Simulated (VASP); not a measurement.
Given:

```yaml
crystal:
  lattice:
    - [1.21215, -2.09950, 0.00000]
    - [1.21215, 2.09950, 0.00000]
    - [0.00000, 0.00000, 3.90891]
  atoms:
    - { symbol: Co, position: [0.33333, 0.66667, 0.25000], spin: 1.5 }
    - { symbol: Co, position: [0.66667, 0.33333, 0.75000], spin: 1.5 }
```

Level of theory: LDA (Ceperley-Alder, Perdew-Zunger), VASP's LDA PAW potentials (set 64) (plane waves; VASP). Settings: 480 eV cut-off, 24×24×12 Γ-centred mesh, first-order Methfessel-Paxton smearing of 0.10 eV, potentials Co.

Each row applies one change to this cell, which was relaxed at other settings and keeps the small stress of the first row; at a fixed cut-off the stress holds a Pulay part, so it need not integrate to ΔE exactly. Stress is in GPa, positive when the cell is compressed.

| change | ΔE (meV/atom) | σxx | σyy | σzz | largest shear component, with its sign (GPa) | largest force (eV/Å) | moment (μB) |
|---|---|---|---|---|---|---|---|
| none | 0.0 | 0.63 | 0.63 | 0.47 | 0.00 | 0.000 | 2.98 |
| atom 2 (Co) moved by 0.020 Å along z | 1.0 | 0.68 | 0.68 | 0.62 | 0.00 | 0.195 | 2.98 |
| atom 2 (Co) moved by -0.020 Å along z | 1.0 | 0.68 | 0.68 | 0.62 | 0.00 | 0.195 | 2.98 |
| atom 2 (Co) moved by 0.040 Å along z | 3.9 | 0.83 | 0.83 | 1.07 | 0.00 | 0.392 | 2.98 |
| atom 2 (Co) moved by -0.040 Å along z | 3.9 | 0.83 | 0.83 | 1.07 | 0.00 | 0.392 | 2.98 |
| atom 2 (Co) moved by 0.070 Å along z | 12.1 | 1.23 | 1.23 | 2.26 | 0.00 | 0.698 | 2.99 |
| atom 2 (Co) moved by -0.070 Å along z | 12.1 | 1.23 | 1.23 | 2.26 | 0.00 | 0.698 | 2.99 |
| atom 2 (Co) moved by 0.100 Å along z | 25.0 | 1.84 | 1.84 | 4.02 | 0.00 | 1.025 | 2.99 |
| atom 2 (Co) moved by -0.100 Å along z | 25.0 | 1.84 | 1.84 | 4.02 | 0.00 | 1.025 | 2.99 |
| atom 2 (Co) moved by 0.140 Å along z | 50.3 | 3.04 | 3.04 | 7.15 | 0.00 | 1.508 | 3.00 |
| atom 2 (Co) moved by -0.140 Å along z | 50.3 | 3.04 | 3.04 | 7.15 | 0.00 | 1.508 | 3.00 |
| atom 2 (Co) moved by 0.180 Å along z | 85.8 | 4.67 | 4.67 | 11.20 | 0.00 | 2.052 | 2.99 |
| atom 2 (Co) moved by -0.180 Å along z | 85.8 | 4.67 | 4.67 | 11.20 | 0.00 | 2.052 | 2.99 |

Failed runs are left out, and for metals the shear rows, which the mesh's noise covers.

The compound is Co in the hcp structure. The spin order is the one that the start imposed; others were not tried in this run.
